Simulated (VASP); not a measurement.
Method: PBE GGA, VASP's PBE PAW potentials (set 64) (plane waves; VASP).

The input files of a VASP run:

**INCAR**
```
LMAXMIX = 4   # l cut-off of mixed one-centre charges
SIGMA = 0.05
ENCUT = 520   # plane-wave cut-off (eV)
NELM = 100
ISMEAR = 0
EDIFF = 1E-6
ALGO = Normal   # blocked Davidson
PREC = Accurate
LWAVE = .True.
GGA = PE   # PBE
LCHARG = .False.
LREAL = .False.   # projection in real space or not
LASPH = .True.
SYSTEM = CdI2
```

### POSCAR
```
CdI2
1
    2.1683913087    -3.7557642243     0.0000000000
    2.1683913087     3.7557642243     0.0000000000
    0.0000000000     0.0000000000     7.5628101619
Cd I
1 2
Direct
  1.0000000000   0.0000000000   0.0000000000
  0.3333330000   0.6666670000   0.2275839450
  0.6666670000   0.3333330000   0.7724160550
```

### KPOINTS
```
Automatic mesh
0
Gamma
4 4 2
0 0 0
```

POTCAR, in this order: Cd I (PBE.64 set). Program: vasp_std.

The resulting files:

### OSZICAR
```
       N       E                     dE             d eps       ncg     rms          rms(c)
DAV:   1     0.166075958782E+03    0.16608E+03   -0.11234E+04   272   0.128E+03
DAV:   2     0.399988533407E+01   -0.16208E+03   -0.15931E+03   342   0.275E+02
DAV:   3    -0.573005411465E+01   -0.97299E+01   -0.97159E+01   307   0.693E+01
DAV:   4    -0.589590001052E+01   -0.16585E+00   -0.16583E+00   432   0.830E+00
DAV:   5    -0.589648509390E+01   -0.58508E-03   -0.58508E-03   326   0.513E-01    0.583E+00
DAV:   6    -0.555744313053E+01    0.33904E+00   -0.72646E-01   286   0.863E+00    0.499E+00
DAV:   7    -0.552846608408E+01    0.28977E-01   -0.22973E-01   312   0.309E+00    0.217E+00
DAV:   8    -0.552835052215E+01    0.11556E-03   -0.27499E-02   294   0.195E+00    0.399E-01
DAV:   9    -0.552827418607E+01    0.76336E-04   -0.32490E-03   338   0.639E-01    0.116E-01
DAV:  10    -0.552828839893E+01   -0.14213E-04   -0.39392E-04   301   0.213E-01    0.368E-02
DAV:  11    -0.552830671341E+01   -0.18314E-04   -0.45022E-05   330   0.580E-02    0.172E-02
DAV:  12    -0.552830702067E+01   -0.30726E-06   -0.22955E-06   290   0.140E-02
   1 F= -.55283070E+01 E0= -.55283070E+01  d E =-.136666E-11
```

OUTCAR:
```
------------------------ aborting loop because EDIFF is reached ----------------------------------------
  FORCE on cell =-STRESS in cart. coord.  units (eV):
  Direction    XX          YY          ZZ          XY          YZ          ZX
  --------------------------------------------------------------------------------------
  Total        0.0902441      0.0902441     -0.0025678      0.0000000      0.0000000      0.0000000
  in kB        1.1737622      1.1737624     -0.0333985      0.0000000      0.0000000      0.0000000
  external PRESSURE =       0.7713754 kB  Pullay stress =       0.0000000 kB
  volume of cell :      123.18
      direct lattice vectors                 reciprocal lattice vectors
     2.168391309 -3.755764224  0.000000000     0.230585687 -0.133128698  0.000000000
     2.168391309  3.755764224  0.000000000     0.230585687  0.133128698  0.000000000
     0.000000000  0.000000000  7.562810162     0.000000000  0.000000000  0.132225982
  FREE ENERGIE OF THE ION-ELECTRON SYSTEM (eV)
  ---------------------------------------------------
  free  energy   TOTEN  =        -5.5283070207 eV

  energy  without entropy=       -5.5283070207  energy(sigma->0) =       -5.52830702
```
(Selected blocks of OUTCAR.)

File OUTCAR:
```
 val. band max:        0.7866523131   @ k =   0.0000   0.0000   0.5000

 cond. band min:       3.2017975267   @ k =   0.5000   0.0000   0.5000


 Fermi energy:         1.0157566103

 k-point     1 :       0.0000    0.0000    0.0000
  band No.  band energies     occupation
      1     -10.9502      2.00000
      2     -10.4376      2.00000
      3      -6.6439      2.00000
      4      -6.6439      2.00000
      5      -6.5358      2.00000
      6      -6.4732      2.00000
      7      -6.4732      2.00000
      8      -2.4400      2.00000
      9       0.4845      2.00000
     10       0.5440      2.00000
     11       0.5440      2.00000
     12       0.7454      2.00000
     13       0.7454      2.00000
     14       3.2386      0.00000
     15       5.3328      0.00000
     16       7.0756      0.00000
     17       7.0756      0.00000

 k-point     2 :       0.2500    0.0000    0.0000
  band No.  band energies     occupation
      1     -10.7196      2.00000
      2     -10.3982      2.00000
      3      -6.6176      2.00000
      4      -6.5488      2.00000
      5      -6.4867      2.00000
      6      -6.4696      2.00000
      7      -6.4586      2.00000
      8      -2.3869      2.00000
      9      -0.9887      2.00000
     10      -0.3564      2.00000
     11      -0.0579      2.00000
     12       0.5308      2.00000
     13       0.7602      2.00000
     14       3.9595      0.00000
     15       5.8778      0.00000
     16       7.1478      0.00000
     17       7.5759      0.00000

 k-point     3 :       0.5000    0.0000    0.0000
  band No.  band energies     occupation
      1     -10.4176      2.00000
      2     -10.4006      2.00000
      3      -6.6113      2.00000
      4      -6.5470      2.00000
      5      -6.4597      2.00000
      6      -6.4210      2.00000
      7      -6.3284      2.00000
      8      -2.7563      2.00000
      9      -1.7495      2.00000
     10      -0.7081      2.00000
     11      -0.4738      2.00000
...
```

Without a dispersion term in the relaxation, distances and binding between the weakly bound layers, chains or molecules are unreliable, and so is what depends on them. Unless said otherwise, spin-orbit coupling is left out, though it shifts the bands of the heavy elements here.

The compound is CdI2 in the 1T layered structure. It was relaxed first, which changed the volume by +15 %.
